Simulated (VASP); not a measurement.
Level of theory: PBE GGA with D3 dispersion (Becke-Johnson damping), VASP's PBE PAW potentials (set 64) (plane waves; VASP 6.6.1).

Input for VASP

**INCAR**
```
SYSTEM  =  FeBiO3
PREC  =  Accurate; ENCUT  =  520; LREAL  =  F
LASPH  =  T
EDIFF  =  1E-6; NELM  =  100; ALGO  =  Normal
LMAXMIX  =  4
ISMEAR  =  1; SIGMA  =  0.1
GGA  =  PE; IVDW  =  12
MAGMOM  =  2*0.0 2*4.0 6*0.0
ISPIN  =  2
IBRION  =  2; NSW  =  60; ISIF  =  3
EDIFFG  =  -0.02
LWAVE  =  F; LCHARG  =  F; LORBIT  =  10
```

### POSCAR
```
FeBiO3
1
    2.7673336355     1.5977207098     4.5516327993
   -2.7673336355     1.5977207098     4.5516327993
    0.0000000000    -3.1954414197     4.5516327993
Bi Fe O
2 2 6
Direct
  0.9945697410   0.9945697410   0.9945697410
  0.4945697410   0.4945697410   0.4945697410
  0.2177962652   0.2177962652   0.2177962652
  0.7177962652   0.7177962652   0.7177962652
  0.3963487269   0.5313405730   0.9450446940
  0.9450446940   0.3963487269   0.5313405730
  0.5313405730   0.9450446940   0.3963487269
  0.4450446940   0.0313405730   0.8963487269
  0.0313405730   0.8963487269   0.4450446940
  0.8963487269   0.4450446940   0.0313405730
```

### KPOINTS
```
Automatic mesh
0
Gamma
6 6 6
0 0 0
```

POTCAR, in this order: Bi_d Fe O (PBE.64 set). Program: vasp_std.

The run wrote:

### OUTCAR
```
 ion  position               nearest neighbor table
   1  0.995  0.995  0.995-   9 2.37   8 2.37  10 2.37   7 2.45   6 2.45   5 2.45   3 3.05   4 3.29
                             4 3.29   4 3.29   2 3.92   2 3.92   2 3.92   2 3.92   2 3.92   2 3.92
   2  0.495  0.495  0.495-   5 2.37   7 2.37   6 2.37   8 2.45  10 2.45   9 2.45   4 3.05   3 3.29
                             3 3.29   3 3.29   1 3.92   1 3.92   1 3.92   1 3.92   1 3.92   1 3.92
   3  0.218  0.218  0.218-   5 1.97   6 1.97   7 1.97   9 2.03   8 2.03  10 2.03   1 3.05   2 3.29
                             2 3.29   2 3.29
   4  0.718  0.718  0.718-   9 1.97  10 1.97   8 1.97   5 2.03   7 2.03   6 2.03   2 3.05   1 3.29
                             1 3.29   1 3.29
   5  0.396  0.531  0.945-   3 1.97   4 2.03   2 2.37   1 2.45
   6  0.945  0.396  0.531-   3 1.97   4 2.03   2 2.37   1 2.45
   7  0.531  0.945  0.396-   3 1.97   4 2.03   2 2.37   1 2.45
   8  0.445  0.031  0.896-   4 1.97   3 2.03   1 2.37   2 2.45
   9  0.031  0.896  0.445-   4 1.97   3 2.03   1 2.37   2 2.45
  10  0.896  0.445  0.031-   4 1.97   3 2.03   1 2.37   2 2.45
  LATTYP: Found a trigonal (rhomboedric) cell.
 ALAT       =     5.5613135190
 COS(alpha) =     0.5047798802
 Subroutine PRICEL returns:
 Original cell was already a primitive cell.
 Subroutine GETGRP returns: Found  6 space group operations
The static configuration has the point symmetry C_3 .
 The point group associated with its full space group is C_3v.
The dynamic configuration has the point symmetry C_3 .
The overall configuration has the point symmetry C_3 .
 Subroutine INISYM returns: Found  6 space group operations
 Subroutine IBZKPT returns following result:
 Found     32 irreducible k-points:

 Following reciprocal coordinates:
            Coordinates               Weight
  0.000000  0.000000  0.000000      1.000000
  0.166667  0.000000  0.000000      6.000000
  0.333333  0.000000  0.000000      6.000000
  0.500000  0.000000  0.000000      3.000000
  0.166667  0.166667  0.000000      6.000000
  0.333333  0.166667  0.000000     12.000000
  0.500000  0.166667  0.000000     12.000000
 -0.333333  0.166667  0.000000     12.000000
 -0.166667  0.166667  0.000000      6.000000
  0.333333  0.333333  0.000000      6.000000
  0.500000  0.333333  0.000000     12.000000
 -0.333333  0.333333  0.000000      6.000000
  0.500000  0.500000  0.000000      3.000000
  0.166667  0.166667  0.166667      2.000000
  0.333333  0.166667  0.166667      6.000000
  0.500000  0.166667  0.166667      6.000000
 -0.333333  0.166667  0.166667      6.000000
 -0.166667  0.166667  0.166667      6.000000
  0.333333  0.333333  0.166667      6.000000
  0.500000  0.333333  0.166667     12.000000
 -0.333333  0.333333  0.166667     12.000000
 -0.166667  0.333333  0.166667     12.000000
  0.500000  0.500000  0.166667      6.000000
 -0.333333  0.500000  0.166667     12.000000
 -0.166667  0.500000  0.166667      6.000000
 -0.333333 -0.333333  0.166667      6.000000
  0.333333  0.333333  0.333333      2.000000
  0.500000  0.333333  0.333333      6.000000
 -0.333333  0.333333  0.333333      6.000000
  0.500000  0.500000  0.333333      6.000000
 -0.333333  0.500000  0.333333      6.000000
  0.500000  0.500000  0.500000      1.000000
   k-points           NKPTS =     32   k-points in BZ     NKDIM =     32   number of bands    NBANDS=     53
   number of dos      NEDOS =    301   number of ions     NIONS =     10
   total plane-waves  NPLWV =  74088
   dimension x,y,z NGX =    42 NGY =   42 NGZ =   42
   dimension x,y,z NGXF=    84 NGYF=   84 NGZF=   84
   ions per type =               2   2   6
   PREC   = accura    normal or accurate (medium, high low for compatibility)
   ISTART =      0    job   : 0-new  1-cont  2-samecut
   ICHARG =      2    charge: 1-file 2-atom 10-const
   ISPIN  =      2    spin polarized calculation?
   LNONCOLLINEAR =      F non collinear calculations
   LSORBIT =      F    spin-orbit coupling
...
```

File OSZICAR:
```
       N       E                     dE             d eps       ncg     rms          rms(c)
DAV:   1     0.113579102654E+04    0.11358E+04   -0.38487E+04  6789   0.192E+03
DAV:   2     0.136883575511E+03   -0.99891E+03   -0.93564E+03  6959   0.553E+02
DAV:   3    -0.670224086631E+02   -0.20391E+03   -0.19064E+03  7931   0.246E+02
DAV:   4    -0.827413066344E+02   -0.15719E+02   -0.15398E+02  7740   0.712E+01
DAV:   5    -0.833060743362E+02   -0.56477E+00   -0.56335E+00  8625   0.134E+01    0.369E+01
DAV:   6    -0.877962299395E+02   -0.44902E+01   -0.21158E+02 10456   0.124E+02    0.785E+01
DAV:   7    -0.651981625518E+02    0.22598E+02   -0.51241E+01  8569   0.128E+02    0.137E+01
DAV:   8    -0.656903598887E+02   -0.49220E+00   -0.10891E+01  8797   0.186E+01    0.853E+00
DAV:   9    -0.655700590504E+02    0.12030E+00   -0.91435E-01 10233   0.123E+01    0.378E+00
DAV:  10    -0.656070553087E+02   -0.36996E-01   -0.22352E-01  9107   0.343E+00    0.233E+00
DAV:  11    -0.655828210877E+02    0.24234E-01   -0.70894E-02  9914   0.401E+00    0.827E-01
DAV:  12    -0.655823455349E+02    0.47555E-03   -0.11159E-02  9168   0.758E-01    0.424E-01
DAV:  13    -0.655816405670E+02    0.70497E-03   -0.27729E-03  9811   0.539E-01    0.167E-01
DAV:  14    -0.655816493471E+02   -0.87801E-05   -0.84664E-04  8575   0.389E-01    0.514E-02
DAV:  15    -0.655816565280E+02   -0.71808E-05   -0.21866E-04  9801   0.130E-01    0.332E-02
DAV:  16    -0.655816459600E+02    0.10568E-04   -0.51119E-05  9676   0.439E-02    0.178E-02
DAV:  17    -0.655816489335E+02   -0.29735E-05   -0.19207E-05  7794   0.504E-02    0.980E-03
DAV:  18    -0.655816486418E+02    0.29169E-06   -0.17436E-06  4423   0.143E-02
   1 F= -.67952711E+02 E0= -.67952026E+02  d E =-.679527E+02  mag=     7.3477
       N       E                     dE             d eps       ncg     rms          rms(c)
DAV:   1    -0.656149284969E+02   -0.33280E-01   -0.16933E+00  8816   0.114E+01    0.172E+00
DAV:   2    -0.655670767663E+02    0.47852E-01   -0.14156E-01  8838   0.296E+00    0.672E-01
DAV:   3    -0.655622168556E+02    0.48599E-02   -0.15560E-02  8828   0.114E+00    0.389E-01
DAV:   4    -0.655617540086E+02    0.46285E-03   -0.25906E-03  9730   0.425E-01    0.109E-01
DAV:   5    -0.655616981840E+02    0.55825E-04   -0.40807E-04  9763   0.219E-01    0.536E-02
DAV:   6    -0.655617104075E+02   -0.12223E-04   -0.87535E-05  8755   0.128E-01    0.376E-02
DAV:   7    -0.655617174143E+02   -0.70068E-05   -0.30540E-05  8888   0.492E-02    0.126E-02
DAV:   8    -0.655617196851E+02   -0.22708E-05   -0.52302E-06  7045   0.166E-02    0.593E-03
DAV:   9    -0.655617199751E+02   -0.28999E-06   -0.19660E-06  4142   0.972E-03
   2 F= -.67954531E+02 E0= -.67953958E+02  d E =-.182002E-02  mag=     7.2404
       N       E                     dE             d eps       ncg     rms          rms(c)
DAV:   1    -0.655742789218E+02   -0.12559E-01   -0.16890E-01  8786   0.364E+00    0.540E-01
DAV:   2    -0.655695638088E+02    0.47151E-02   -0.13891E-02  8783   0.933E-01    0.213E-01
DAV:   3    -0.655690783532E+02    0.48546E-03   -0.15322E-03  8875   0.352E-01    0.125E-01
DAV:   4    -0.655690278519E+02    0.50501E-04   -0.25370E-04  9680   0.136E-01    0.355E-02
DAV:   5    -0.655690164578E+02    0.11394E-04   -0.42335E-05  9774   0.755E-02    0.185E-02
DAV:   6    -0.655690152173E+02    0.12405E-05   -0.85449E-06  7713   0.420E-02    0.114E-02
DAV:   7    -0.655690122752E+02    0.29422E-05   -0.30133E-06  5846   0.142E-02    0.416E-03
DAV:   8    -0.655690118883E+02    0.38687E-06   -0.83365E-07  4017   0.690E-03
   3 F= -.67954954E+02 E0= -.67954289E+02  d E =-.224242E-02  mag=     7.2736
       N       E                     dE             d eps       ncg     rms          rms(c)
DAV:   1    -0.655673264268E+02    0.16858E-02   -0.37649E-01  6814   0.298E+00    0.254E-01
DAV:   2    -0.655686827215E+02   -0.13563E-02   -0.12429E-02  8694   0.751E-01    0.179E-01
DAV:   3    -0.655687324740E+02   -0.49753E-04   -0.55083E-04  9698   0.243E-01    0.692E-02
DAV:   4    -0.655686818254E+02    0.50649E-04   -0.83898E-05  9574   0.115E-01    0.370E-02
DAV:   5    -0.655686698658E+02    0.11960E-04   -0.70497E-05  9240   0.788E-02    0.166E-02
DAV:   6    -0.655686713050E+02   -0.14393E-05   -0.11255E-05  7376   0.261E-02    0.610E-03
DAV:   7    -0.655686714488E+02   -0.14372E-06   -0.61696E-07  3952   0.101E-02
   4 F= -.67956015E+02 E0= -.67955360E+02  d E =-.106088E-02  mag=     7.2553
       N       E                     dE             d eps       ncg     rms          rms(c)
DAV:   1    -0.655650347059E+02    0.36366E-02   -0.66709E-01  6804   0.396E+00    0.339E-01
DAV:   2    -0.655674334750E+02   -0.23988E-02   -0.22019E-02  8681   0.998E-01    0.236E-01
DAV:   3    -0.655675218773E+02   -0.88402E-04   -0.98237E-04  9733   0.323E-01    0.913E-02
DAV:   4    -0.655674326676E+02    0.89210E-04   -0.14809E-04  9547   0.152E-01    0.480E-02
DAV:   5    -0.655674123825E+02    0.20285E-04   -0.12519E-04  9217   0.104E-01    0.219E-02
DAV:   6    -0.655674146051E+02   -0.22226E-05   -0.19965E-05  8676   0.349E-02    0.834E-03
DAV:   7    -0.655674146795E+02   -0.74341E-07   -0.10424E-06  4120   0.128E-02
   5 F= -.67956627E+02 E0= -.67956003E+02  d E =-.167332E-02  mag=     7.2325
       N       E                     dE             d eps       ncg     rms          rms(c)
DAV:   1    -0.655670975584E+02    0.31705E-03   -0.14544E-02  6879   0.587E-01    0.500E-02
DAV:   2    -0.655671497905E+02   -0.52232E-04   -0.47766E-04  8619   0.145E-01    0.339E-02
DAV:   3    -0.655671517673E+02   -0.19769E-05   -0.21503E-05  9529   0.448E-02    0.133E-02
DAV:   4    -0.655671496111E+02    0.21562E-05   -0.25297E-06  5705   0.217E-02    0.742E-03
DAV:   5    -0.655671492525E+02    0.35860E-06   -0.40202E-06  5388   0.172E-02
   6 F= -.67956638E+02 E0= -.67956021E+02  d E =-.168375E-02  mag=     7.2291
       N       E                     dE             d eps       ncg     rms          rms(c)
DAV:   1    -0.655638832748E+02    0.32663E-02   -0.40553E-01  7173   0.306E+00    0.266E-01
DAV:   2    -0.655646183572E+02   -0.73508E-03   -0.16249E-02  7885   0.712E-01    0.117E-01
DAV:   3    -0.655645258793E+02    0.92478E-04   -0.11023E-03  9276   0.306E-01    0.836E-02
DAV:   4    -0.655645087492E+02    0.17130E-04   -0.14837E-04  9822   0.150E-01    0.419E-02
DAV:   5    -0.655645053323E+02    0.34169E-05   -0.31580E-05  9421   0.731E-02    0.178E-02
DAV:   6    -0.655645071580E+02   -0.18257E-05   -0.63312E-06  7371   0.211E-02    0.842E-03
DAV:   7    -0.655645084100E+02   -0.12520E-05   -0.10538E-06  4132   0.116E-02    0.404E-03
DAV:   8    -0.655645087140E+02   -0.30403E-06   -0.49783E-07  3877   0.713E-03
   7 F= -.67957138E+02 E0= -.67956572E+02  d E =-.499906E-03  mag=     7.2163
       N       E                     dE             d eps       ncg     rms          rms(c)
DAV:   1    -0.655627385128E+02    0.17699E-02   -0.11328E-01  7188   0.162E+00    0.140E-01
DAV:   2    -0.655629427424E+02   -0.20423E-03   -0.45240E-03  7901   0.376E-01    0.618E-02
DAV:   3    -0.655629163563E+02    0.26386E-04   -0.31109E-04  9294   0.162E-01    0.443E-02
DAV:   4    -0.655629119965E+02    0.43598E-05   -0.41427E-05  9718   0.785E-02    0.222E-02
DAV:   5    -0.655629114055E+02    0.59098E-06   -0.83903E-06  8407   0.382E-02
   8 F= -.67957200E+02 E0= -.67956664E+02  d E =-.562588E-03  mag=     7.2095
```

**OUTCAR**
```
------------------------ aborting loop because EDIFF is reached ----------------------------------------
 Edisp (eV)   -2.39429
  FORCE on cell =-STRESS in cart. coord.  units (eV):
  Direction    XX          YY          ZZ          XY          YZ          ZX
  --------------------------------------------------------------------------------------
  Total       0.02159     0.02159    -0.07680     0.00000     0.00000     0.00000
  in kB       0.28928     0.28928    -1.02906     0.00000     0.00000     0.00000
  external pressure =       -0.15 kB  Pullay stress =        0.00 kB
  volume of cell :      119.58
      direct lattice vectors                 reciprocal lattice vectors
     2.760695864  1.593888392  4.529242506     0.181113757  0.104566084  0.073595824
    -2.760695864  1.593888392  4.529242506    -0.181113757  0.104566084  0.073595824
    -0.000000000 -3.187776783  4.529242506     0.000000000 -0.209132167  0.073595824
  FREE ENERGIE OF THE ION-ELECTRON SYSTEM (eV)
  ---------------------------------------------------
  free  energy   TOTEN  =       -67.9572002031 eV

  energy  without entropy=      -67.9555920910  energy(sigma->0) =      -67.95666417

 total charge

# of ion       s       p       d       tot
------------------------------------------
    1        1.662   0.815  10.014  12.491
    2        1.662   0.815  10.014  12.491
    3        0.376   0.557   6.042   6.975
    4        0.376   0.557   6.042   6.975
    5        1.576   3.405   0.000   4.981
    6        1.576   3.405   0.000   4.981
    7        1.576   3.405   0.000   4.981
    8        1.576   3.405   0.000   4.981
    9        1.576   3.405   0.000   4.981
   10        1.576   3.405   0.000   4.981
--------------------------------------------------
tot         13.534  23.175  32.112  68.821

 magnetization (x)

# of ion       s       p       d       tot
------------------------------------------
    1        0.007   0.021   0.001   0.029
    2        0.007   0.021   0.001   0.029
    3        0.022   0.027   3.086   3.136
    4        0.022   0.027   3.086   3.136
    5        0.012   0.094   0.000   0.106
    6        0.012   0.094   0.000   0.106
    7        0.012   0.094   0.000   0.106
    8        0.012   0.094   0.000   0.106
    9        0.012   0.094   0.000   0.106
   10        0.012   0.094   0.000   0.106
--------------------------------------------------
tot          0.132   0.658   6.175   6.966

 reached required accuracy - stopping structural energy minimisation
```
(Selected blocks of OUTCAR.)

### CONTCAR
```
FeBiO3
   1.00000000000000
     2.7606958641328094    1.5938883915038866    4.5292425058984778
    -2.7606958641328094    1.5938883915038866    4.5292425058984778
    -0.0000000000000000   -3.1877767831070414    4.5292425058983046
  Bi              Fe              O
     2     2     6
Direct
     0.9935318150496870    0.9935318150496870    0.9935318150496870
     0.4935318150496871    0.4935318150496871    0.4935318150496871
     0.2172816945108173    0.2172816945108173    0.2172816945108173
     0.7172816945108172    0.7172816945108172    0.7172816945108172
     0.3972482037196728    0.5306327848436072    0.9464055019762214
     0.9464055019762231    0.3972482037196652    0.5306327848436132
     0.5306327848436057    0.9464055019762292    0.3972482037196669
     0.4464055019762291    0.0306327848436057    0.8972482037196668
     0.0306327848436073    0.8972482037196728    0.4464055019762215
     0.8972482037196652    0.4464055019762231    0.0306327848436133
```

The moments were started parallel, and other spin orders were not tried in this run.

The structure comes from a measured FeBiO3 entry (R3c) of the Crystallography Open Database, whose conditions weren't checked. This run relaxes it. Symmetry was kept, so distortions that lower it aren't found. The start is the result of an earlier pass.
